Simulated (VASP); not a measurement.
All values below come from r2SCAN meta-GGA, VASP's PBE PAW potentials (set 64) (plane waves; VASP 6.6.1).

The input files of a VASP run:

### INCAR
```
# general
SYSTEM  = VN
PREC    = Accurate
ENCUT   = 520
LREAL   = .FALSE.
LASPH   = .TRUE.

# electronic loop
EDIFF   = 1E-6
NELM    = 100
ALGO    = Normal
LMAXMIX = 4
LMIXTAU = .TRUE.

# smearing
ISMEAR  = 1
SIGMA   = 0.1

# functional
METAGGA = R2SCAN

# ions
IBRION  = 2
NSW     = 60
ISIF    = 3
EDIFFG  = -0.01

# output
LWAVE   = .FALSE.
LCHARG  = .FALSE.
```

KPOINTS:
```
K-points
0
Gamma
14 14 14
0 0 0
```

**POSCAR**
```
VN
1
    0.0000000000     2.0624650000     2.0624650000
    2.0624650000     0.0000000000     2.0624650000
    2.0624650000     2.0624650000     0.0000000000
V N
1 1
Direct
  0.0000000000   0.0000000000   0.0000000000
  0.5000000000   0.5000000000   0.5000000000
```

POTCAR, in this order: V_sv N (PBE.64 set). Program: vasp_std.

Output of the run:

OSZICAR:
```
       N       E                     dE             d eps       ncg     rms          rms(c)
DAV:   1     0.144205775424E+03    0.14421E+03   -0.10336E+04  2712   0.161E+03
DAV:   2    -0.278890285649E+02   -0.17209E+03   -0.16702E+03  2972   0.440E+02
DAV:   3    -0.358692174978E+02   -0.79802E+01   -0.78775E+01  2957   0.969E+01
DAV:   4    -0.359971354429E+02   -0.12792E+00   -0.12764E+00  3149   0.116E+01
DAV:   5    -0.359985851863E+02   -0.14497E-02   -0.14488E-02  2983   0.116E+00    0.331E+01
DAV:   6    -0.256475018562E+02    0.10351E+02   -0.35659E+01  3497   0.865E+01    0.880E+00
DAV:   7    -0.256651093807E+02   -0.17608E-01   -0.71785E+00  2829   0.384E+01    0.840E+00
DAV:   8    -0.256141812745E+02    0.50928E-01   -0.58557E-01  2814   0.104E+01    0.138E+00
DAV:   9    -0.256166882864E+02   -0.25070E-02   -0.10769E-01  2774   0.384E+00    0.277E-01
DAV:  10    -0.255961964386E+02    0.20492E-01   -0.16397E-02  2714   0.181E+00    0.181E-01
DAV:  11    -0.255949143554E+02    0.12821E-02   -0.45707E-03  2729   0.866E-01    0.119E-01
DAV:  12    -0.255963578078E+02   -0.14435E-02   -0.29535E-03  2704   0.594E-01    0.545E-02
DAV:  13    -0.255965561829E+02   -0.19838E-03   -0.94701E-04  2714   0.358E-01    0.165E-02
DAV:  14    -0.255965844027E+02   -0.28220E-04   -0.32971E-05  2729   0.690E-02    0.264E-03
DAV:  15    -0.255965857330E+02   -0.13302E-05   -0.19288E-06  2664   0.163E-02    0.281E-03
DAV:  16    -0.255965892141E+02   -0.34811E-05   -0.81390E-07  1352   0.113E-02    0.440E-03
DAV:  17    -0.255965882558E+02    0.95831E-06   -0.20144E-07  1352   0.596E-03
   1 F= -.25596588E+02 E0= -.25596615E+02  d E =-.255966E+02
       N       E                     dE             d eps       ncg     rms          rms(c)
DAV:   1    -0.258638910956E+02   -0.26730E+00   -0.65587E+00  2709   0.409E+01    0.666E+00
DAV:   2    -0.256173028167E+02    0.24659E+00   -0.10748E+00  2714   0.168E+01    0.146E+00
DAV:   3    -0.255980902256E+02    0.19213E-01   -0.95210E-02  3197   0.407E+00    0.851E-01
DAV:   4    -0.255908920123E+02    0.71982E-02   -0.32318E-02  2949   0.234E+00    0.372E-01
DAV:   5    -0.255907659677E+02    0.12604E-03   -0.32512E-03  2844   0.634E-01    0.159E-01
DAV:   6    -0.255904034618E+02    0.36251E-03   -0.28955E-03  3079   0.616E-01    0.772E-02
DAV:   7    -0.255905752002E+02   -0.17174E-03   -0.18200E-04  2729   0.173E-01    0.166E-02
DAV:   8    -0.255905725585E+02    0.26416E-05   -0.12317E-05  2814   0.376E-02    0.126E-02
DAV:   9    -0.255905707334E+02    0.18251E-05   -0.81233E-06  2714   0.408E-02    0.950E-03
DAV:  10    -0.255905733700E+02   -0.26366E-05   -0.79362E-07  1352   0.140E-02    0.241E-03
DAV:  11    -0.255905732132E+02    0.15675E-06   -0.86130E-08  1352   0.464E-03
   2 F= -.25590573E+02 E0= -.25590630E+02  d E =0.601504E-02
       N       E                     dE             d eps       ncg     rms          rms(c)
DAV:   1    -0.257098043547E+02   -0.11923E+00   -0.26011E+00  2709   0.264E+01    0.414E+00
DAV:   2    -0.256185676465E+02    0.91237E-01   -0.51447E-01  2709   0.115E+01    0.111E+00
DAV:   3    -0.256027756151E+02    0.15792E-01   -0.56298E-02  3205   0.324E+00    0.543E-01
DAV:   4    -0.256002798649E+02    0.24958E-02   -0.13799E-02  2879   0.129E+00    0.187E-01
DAV:   5    -0.256001462371E+02    0.13363E-03   -0.17688E-03  3401   0.500E-01    0.156E-01
DAV:   6    -0.255998296958E+02    0.31654E-03   -0.12789E-03  3019   0.439E-01    0.422E-02
DAV:   7    -0.256000481208E+02   -0.21843E-03   -0.12084E-04  2789   0.141E-01    0.516E-03
DAV:   8    -0.256000419185E+02    0.62023E-05   -0.71793E-06  2734   0.323E-02    0.554E-03
DAV:   9    -0.256000499992E+02   -0.80807E-05   -0.17791E-06  1562   0.188E-02    0.288E-03
DAV:  10    -0.256000481960E+02    0.18032E-05   -0.22814E-07  1352   0.819E-03    0.147E-03
DAV:  11    -0.256000485564E+02   -0.36037E-06   -0.77677E-08  1352   0.490E-03
   3 F= -.25600049E+02 E0= -.25600088E+02  d E =-.346030E-02
```

File OUTCAR:
```
------------------------ aborting loop because EDIFF is reached ----------------------------------------
  FORCE on cell =-STRESS in cart. coord.  units (eV):
  Direction    XX          YY          ZZ          XY          YZ          ZX
  --------------------------------------------------------------------------------------
  Total       -0.0063952     -0.0063952     -0.0063952      0.0000000      0.0000000      0.0000000
  in kB       -0.5920215     -0.5920215     -0.5920215      0.0000000      0.0000000      0.0000000
  external PRESSURE =      -0.5920215 kB  Pullay stress =       0.0000000 kB
  volume of cell :       17.31
      direct lattice vectors                 reciprocal lattice vectors
    -0.000000000  2.053045542  2.053045542    -0.243540628  0.243540628  0.243540628
     2.053045542  0.000000000  2.053045542     0.243540628 -0.243540628  0.243540628
     2.053045542  2.053045542  0.000000000     0.243540628  0.243540628 -0.243540628
 POSITION                                       TOTAL-FORCE (eV/Angst)
 -----------------------------------------------------------------------------------
      0.00000      0.00000      0.00000         0.000000     -0.000000      0.000000
      2.05305      2.05305      2.05305        -0.000000      0.000000     -0.000000
 -----------------------------------------------------------------------------------
    total drift:                                0.000000     -0.000000     -0.000000
  FREE ENERGIE OF THE ION-ELECTRON SYSTEM (eV)
  ---------------------------------------------------
  free  energy   TOTEN  =       -25.6000485564 eV

  energy  without entropy=      -25.6001656791  energy(sigma->0) =      -25.60008760

 reached required accuracy - stopping structural energy minimisation
```
(Selected blocks of OUTCAR.)

**CONTCAR**
```
VN
   1.00000000000000
    -0.0000000000000000    2.0530455420653206    2.0530455420653206
     2.0530455420653206    0.0000000000000000    2.0530455420653206
     2.0530455420653206    2.0530455420653206    0.0000000000000000
  V               N
     1     1
Direct
     0.0000000000000000    0.0000000000000000    0.0000000000000000
     0.5000000000000000    0.5000000000000000    0.5000000000000000
```

The structure comes from a computed database's VN entry (Fm-3m); how it stands against other phases isn't given here. This run relaxes it. Symmetry was kept, so distortions that lower it aren't found. The run is not spin-polarised, so no magnetic state was tried. VASP warned that the highest band is occupied, so more bands are needed.
